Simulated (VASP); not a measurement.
```cif
data_Al8Au4
_chemical_formula_sum 'Al8 Au4'
_space_group_name_H-M_alt 'Fm-3m'
_space_group_IT_number 225
_space_group_name_Hall '-F 4 2 3'
_cell_length_a 6.00384
_cell_length_b 6.00384
_cell_length_c 6.00384
_cell_angle_alpha 90.000
_cell_angle_beta 90.000
_cell_angle_gamma 90.000
loop_
_atom_site_label
_atom_site_type_symbol
_atom_site_symmetry_multiplicity
_atom_site_Wyckoff_symbol
_atom_site_fract_x
_atom_site_fract_y
_atom_site_fract_z
_atom_site_occupancy
Al1 Al 8 c 0.25000 0.25000 0.25000 1
Au1 Au 4 a 0.00000 0.00000 0.00000 1
```
(The calculation used a cell of 3 atoms; values per cell refer to that cell.)

Computed with revTPSS meta-GGA, VASP's PBE PAW potentials (set 64) (plane waves; VASP). Settings: 520 eV cut-off, 9×9×9 Γ-centred mesh, first-order Methfessel-Paxton smearing of 0.10 eV, potentials Al Au.

Task: Give the energy at these volumes per atom, relative to the lowest: 16.92, 17.46, 18.00, 18.54, 19.08 Å³.

Result: 28.1, 7.0, 0.0, 4.8, 19.7 meV/atom. A third-order Birch-Murnaghan fit gives B0 = 116 GPa and B0′ = 4.7.

The compound is AuAl2 in the fluorite structure. The cell shown is the one at the minimum of this fit; the atoms' positions are fixed by symmetry.
